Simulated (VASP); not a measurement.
A VASP calculation is set up with these files.

INCAR:
```
SYSTEM = Sr
PREC = Accurate
ENCUT = 180
EDIFF = 1E-6
NELM = 100
ALGO = Normal
LREAL = .FALSE.
LASPH = .TRUE.
ISMEAR = 1
SIGMA = 0.1
GGA = PE
LMAXMIX = 4
LWAVE = .FALSE.
LCHARG = .FALSE.
ISIF = 3
IBRION = 2
NSW = 40
EDIFFG = -0.01
```

File KPOINTS:
```
Automatic mesh
0
Gamma
8 8 8
0 0 0
```

**POSCAR**
```
Sr
1
    0.0000000000     3.1008000000     3.1008000000
    3.1008000000     0.0000000000     3.1008000000
    3.1008000000     3.1008000000     0.0000000000
Sr
1
Direct
  0.0000000000   0.0000000000   0.0000000000
```

POTCAR, in this order: Sr_sv (PBE.64 set). Program: vasp_std.

What VASP printed:

File standard output:
```
 POSCAR found type information on POSCAR Sr
 POSCAR found :  1 types and       1 ions
 Reading from existing POTCAR
 Reading from existing POTCAR
 LDA part: xc-table for (Slater+PW92), standard interpolation
 POSCAR, INCAR and KPOINTS ok, starting setup
 WAVECAR not read
 entering main loop
       N       E                     dE             d eps       ncg     rms          rms(c)
DAV:   1     0.597707471535E+01    0.59771E+01   -0.29715E+03   722   0.430E+02
DAV:   2    -0.150246930282E+01   -0.74795E+01   -0.73834E+01   607   0.703E+01
DAV:   3    -0.165985162284E+01   -0.15738E+00   -0.15658E+00   811   0.745E+00
DAV:   4    -0.166367385139E+01   -0.38222E-02   -0.38219E-02   769   0.968E-01
DAV:   5    -0.166369173574E+01   -0.17884E-04   -0.17884E-04   806   0.558E-02    0.107E+01
DAV:   6    -0.165966007956E+01    0.40317E-02   -0.66874E-03   634   0.898E-01    0.612E+00
DAV:   7    -0.166605046447E+01   -0.63904E-02   -0.12714E-02   593   0.125E+00    0.219E-01
DAV:   8    -0.166605465927E+01   -0.41948E-05   -0.18937E-03   794   0.254E-01    0.558E-02
DAV:   9    -0.166608574259E+01   -0.31083E-04   -0.20923E-05   752   0.322E-02    0.376E-02
DAV:  10    -0.166609529141E+01   -0.95488E-05   -0.14766E-05   786   0.227E-02    0.271E-02
DAV:  11    -0.166609789440E+01   -0.26030E-05   -0.38408E-07   386   0.520E-03    0.762E-03
DAV:  12    -0.166609869452E+01   -0.80013E-06   -0.26430E-07   353   0.278E-03
   1 F= -.16660987E+01 E0= -.16660334E+01  d E =-.166610E+01
 curvature:   0.00 expect dE= 0.000E+00 dE for cont linesearch  0.000E+00
 trial: gam= 0.00000 g(F)=  0.352E-62 g(S)=  0.725E-01 ort = 0.000E+00 (trialstep = 0.100E+01)
 search vector abs. value=  0.725E-01
 bond charge predicted
       N       E                     dE             d eps       ncg     rms          rms(c)
DAV:   1    -0.246395387223E+01   -0.79786E+00   -0.18815E+01   673   0.348E+01    0.543E+00
DAV:   2    -0.182735615317E+01    0.63660E+00   -0.10313E+00   591   0.837E+00    0.224E+00
DAV:   3    -0.167426371954E+01    0.15309E+00   -0.98688E-01   771   0.634E+00    0.206E+00
DAV:   4    -0.168439814408E+01   -0.10134E-01   -0.11343E-02   551   0.792E-01    0.148E+00
DAV:   5    -0.170727602212E+01   -0.22878E-01   -0.28901E-02   786   0.819E-01    0.287E-01
DAV:   6    -0.170886052459E+01   -0.15845E-02   -0.36884E-03   811   0.379E-01    0.110E-01
DAV:   7    -0.170888843713E+01   -0.27913E-04   -0.85334E-05   642   0.667E-02    0.243E-02
DAV:   8    -0.170890180906E+01   -0.13372E-04   -0.20880E-05   810   0.213E-02    0.886E-03
DAV:   9    -0.170890748982E+01   -0.56808E-05   -0.10406E-06   422   0.953E-03    0.316E-03
DAV:  10    -0.170890714277E+01    0.34705E-06   -0.70051E-08   289   0.188E-03
   2 F= -.17089071E+01 E0= -.17091149E+01  d E =-.428084E-01
 trial-energy change:   -0.042808  1 .order   -0.042685   -0.072486   -0.012883
 step:   1.2129(harm=  1.2161)  dis= 0.00000  next Energy=    -1.710280 (dE=-0.442E-01)
 bond charge predicted
       N       E                     dE             d eps       ncg     rms          rms(c)
DAV:   1    -0.174609814214E+01   -0.37191E-01   -0.88155E-01   687   0.753E+00    0.148E+00
DAV:   2    -0.171589081279E+01    0.30207E-01   -0.51895E-02   576   0.187E+00    0.510E-01
DAV:   3    -0.170831253465E+01    0.75783E-02   -0.47448E-02   754   0.135E+00    0.611E-01
DAV:   4    -0.170978574051E+01   -0.14732E-02   -0.12289E-03   642   0.234E-01    0.228E-01
DAV:   5    -0.171031377914E+01   -0.52804E-03   -0.27388E-03   739   0.298E-01    0.588E-02
DAV:   6    -0.171037386229E+01   -0.60083E-04   -0.54359E-05   863   0.508E-02    0.118E-02
DAV:   7    -0.171038052229E+01   -0.66600E-05   -0.18945E-06   440   0.117E-02    0.306E-03
DAV:   8    -0.171038571557E+01   -0.51933E-05   -0.36980E-07   287   0.552E-03    0.270E-03
DAV:   9    -0.171038707485E+01   -0.13593E-05   -0.18941E-07   277   0.307E-03    0.333E-04
DAV:  10    -0.171038712926E+01   -0.54417E-07   -0.72877E-08   270   0.180E-03
   3 F= -.17103871E+01 E0= -.17105285E+01  d E =-.442884E-01
 curvature:  -0.61 expect dE=-0.229E-05 dE for cont linesearch -0.229E-05
 trial: gam=-0.00716 g(F)=  0.469E-63 g(S)=  0.377E-05 ort = 0.523E-03 (trialstep = 0.104E+01)
 search vector abs. value=  0.296E-09
 reached required accuracy - stopping structural energy minimisation
```

File OUTCAR:
```
------------------------ aborting loop because EDIFF is reached ----------------------------------------
  FORCE on cell =-STRESS in cart. coord.  units (eV):
  Direction    XX          YY          ZZ          XY          YZ          ZX
  --------------------------------------------------------------------------------------
  Total       -0.0051037     -0.0051037     -0.0051037     -0.0000000      0.0000000     -0.0000000
  in kB       -0.1556846     -0.1556846     -0.1556846     -0.0000000      0.0000000     -0.0000000
  external PRESSURE =      -0.1556846 kB  Pullay stress =       0.0000000 kB
  volume of cell :       52.52
      direct lattice vectors                 reciprocal lattice vectors
     0.000000000  2.972392366  2.972392366    -0.168214670  0.168214670  0.168214670
     2.972392366  0.000000000  2.972392366     0.168214670 -0.168214670  0.168214670
     2.972392366  2.972392366 -0.000000000     0.168214670  0.168214670 -0.168214670
 POSITION                                       TOTAL-FORCE (eV/Angst)
 -----------------------------------------------------------------------------------
      0.00000      0.00000      0.00000         0.000000      0.000000      0.000000
 -----------------------------------------------------------------------------------
    total drift:                               -0.000000     -0.000000     -0.000000
  FREE ENERGIE OF THE ION-ELECTRON SYSTEM (eV)
  ---------------------------------------------------
  free  energy   TOTEN  =        -1.7103871293 eV

  energy  without entropy=       -1.7108111353  energy(sigma->0) =       -1.71052846

 reached required accuracy - stopping structural energy minimisation
```
(Selected blocks of OUTCAR.)

Question: The run ends quietly. Is anything wrong with it?

Answer: The cause: ENCUT is too low for a cell relaxation, so Pulay stress biases the volume. The run ends without an error. Against the sound run, the energy per atom (σ→0) decreases by 0.068 eV/atom; the volume drops by 3.4 %. To mend it, set ENCUT = 400.

The mended run (PBE GGA, plane waves, VASP's PBE PAW potentials (set 64)) converges, and its OSZICAR ends with
```
   4 F= -.16426867E+01 E0= -.16429049E+01  d E =-.163044E-01
```

The compound is Sr in the fcc structure.
